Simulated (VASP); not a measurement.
Output of a VASP run:

OSZICAR:
```
       N       E                     dE             d eps       ncg     rms          rms(c)
DAV:   1     0.458001071334E+02    0.45800E+02   -0.51523E+03   408   0.995E+02
DAV:   2    -0.110406748828E+02   -0.56841E+02   -0.52775E+02   504   0.135E+02
DAV:   3    -0.151177601675E+02   -0.40771E+01   -0.37235E+01   564   0.364E+01
DAV:   4    -0.152005101199E+02   -0.82750E-01   -0.82629E-01   496   0.536E+00
DAV:   5    -0.152017461488E+02   -0.12360E-02   -0.12359E-02   528   0.846E-01    0.423E+00
DAV:   6    -0.146657257126E+02    0.53602E+00   -0.77419E-01   460   0.398E+00    0.254E+00
DAV:   7    -0.145589319486E+02    0.10679E+00   -0.48130E-01   480   0.327E+00    0.101E+00
DAV:   8    -0.145580250049E+02    0.90694E-03   -0.23492E-02   472   0.959E-01    0.537E-02
DAV:   9    -0.145580028388E+02    0.22166E-04   -0.81884E-04   500   0.206E-01    0.303E-02
DAV:  10    -0.145580688694E+02   -0.66031E-04   -0.12039E-04   464   0.710E-02    0.102E-02
DAV:  11    -0.145580866916E+02   -0.17822E-04   -0.26061E-05   456   0.319E-02    0.861E-03
DAV:  12    -0.145580877009E+02   -0.10093E-05   -0.56890E-06   476   0.136E-02    0.380E-03
DAV:  13    -0.145580880199E+02   -0.31902E-06   -0.67441E-07   464   0.505E-03    0.815E-04
DAV:  14    -0.145580879114E+02    0.10850E-06   -0.22166E-07   452   0.257E-03    0.430E-04
DAV:  15    -0.145580879540E+02   -0.42644E-07   -0.13215E-08   272   0.733E-04
   1 F= -.14558088E+02 E0= -.14557975E+02  d E =-.145581E+02
       N       E                     dE             d eps       ncg     rms          rms(c)
DAV:   1    -0.145596453606E+02   -0.15574E-02   -0.26045E-02   424   0.102E+00    0.319E-02
DAV:   2    -0.145597212681E+02   -0.75907E-04   -0.12289E-03   464   0.210E-01    0.143E-02
DAV:   3    -0.145597082625E+02    0.13006E-04   -0.40043E-05   492   0.412E-02    0.608E-03
DAV:   4    -0.145597074845E+02    0.77799E-06   -0.68171E-06   484   0.156E-02    0.247E-03
DAV:   5    -0.145597075205E+02   -0.35960E-07   -0.66987E-07   496   0.481E-03
   2 F= -.14559708E+02 E0= -.14559620E+02  d E =-.161957E-02
       N       E                     dE             d eps       ncg     rms          rms(c)
DAV:   1    -0.145614603730E+02   -0.17529E-02   -0.23445E-01   416   0.307E+00    0.991E-02
DAV:   2    -0.145621255401E+02   -0.66517E-03   -0.11092E-02   456   0.631E-01    0.431E-02
DAV:   3    -0.145619997014E+02    0.12584E-03   -0.36537E-04   480   0.124E-01    0.185E-02
DAV:   4    -0.145619895933E+02    0.10108E-04   -0.62364E-05   480   0.473E-02    0.719E-03
DAV:   5    -0.145619885006E+02    0.10927E-05   -0.63091E-06   508   0.148E-02    0.200E-03
DAV:   6    -0.145619885862E+02   -0.85617E-07   -0.52841E-07   424   0.440E-03
   3 F= -.14561989E+02 E0= -.14561956E+02  d E =-.390063E-02
```

**OUTCAR**
```
------------------------ aborting loop because EDIFF is reached ----------------------------------------
  FORCE on cell =-STRESS in cart. coord.  units (eV):
  Direction    XX          YY          ZZ          XY          YZ          ZX
  --------------------------------------------------------------------------------------
  Total       -1.8961548     -1.8961550     -1.9113894      0.0000000      0.0000000      0.0000000
  in kB      -21.5365639    -21.5365654    -21.7095983      0.0000000      0.0000000      0.0000000
  external PRESSURE =     -21.5942425 kB  Pullay stress =       0.0000000 kB
  volume of cell :      141.06
      direct lattice vectors                 reciprocal lattice vectors
     2.339404341 -4.051967318 -0.000000000     0.213729620 -0.123396849 -0.000000000
     2.339404341  4.051967318 -0.000000000     0.213729620  0.123396849 -0.000000000
     0.000000000  0.000000000  7.440579208     0.000000000  0.000000000  0.134398139
 POSITION                                       TOTAL-FORCE (eV/Angst)
 -----------------------------------------------------------------------------------
      0.00000      0.00000      7.44058        -0.000000     -0.000000      0.000000
      2.33940      1.35066      4.70633        -0.000000      0.000000      0.003219
      2.33940     -1.35066      2.73425        -0.000000     -0.000000     -0.003219
      2.33940      1.35066      1.70286         0.000000     -0.000000      0.009756
      2.33940     -1.35066      5.73772        -0.000000      0.000000     -0.009756
 -----------------------------------------------------------------------------------
    total drift:                                0.000000      0.000000      0.000000
  FREE ENERGIE OF THE ION-ELECTRON SYSTEM (eV)
  ---------------------------------------------------
  free  energy   TOTEN  =       -14.5619885862 eV

  energy  without entropy=      -14.5619230590  energy(sigma->0) =      -14.56195582

 reached required accuracy - stopping structural energy minimisation
```
(Selected blocks of OUTCAR.)

**POSCAR**
```
Mg3Sb2
1
    2.3435276610    -4.0591091436     0.0000000000
    2.3435276610     4.0591091436     0.0000000000
    0.0000000000     0.0000000000     7.4144195404
Mg Sb
3 2
Direct
  0.0000000000   0.0000000000   0.0000000000
  0.3333330000   0.6666670000   0.6325340318
  0.6666670000   0.3333330000   0.3674659682
  0.3333330000   0.6666670000   0.2253953250
  0.6666670000   0.3333330000   0.7746046750
```

Write an INCAR and KPOINTS that could have produced this output.

Several could match; the one computed here: the input of the run itself, PBE GGA, plane waves, VASP's PBE PAW potentials (set 64).

KPOINTS:
```
Automatic mesh
0
Gamma
6 6 3
0 0 0
```

INCAR:
```
# general
SYSTEM  = Mg3Sb2
PREC    = Accurate
ENCUT   = 520
LREAL   = F
LASPH   = T

# electronic loop
EDIFF   = 1E-7
NELM    = 100
ALGO    = Normal
LMAXMIX = 4

# smearing
ISMEAR  = 0
SIGMA   = 0.05

# functional
GGA     = PE

# ions
IBRION  = 2
NSW     = 30
ISIF    = 4
EDIFFG  = -0.01

# output
LWAVE   = F
LCHARG  = F
```

POTCAR, in this order: Mg Sb (PBE.64 set). Program: vasp_std.

The compound is Mg3Sb2 in the a-la2o3 structure. This cell is one point of a volume scan, at 1.06 of the reference volume. Symmetry was kept, so distortions that lower it aren't found.
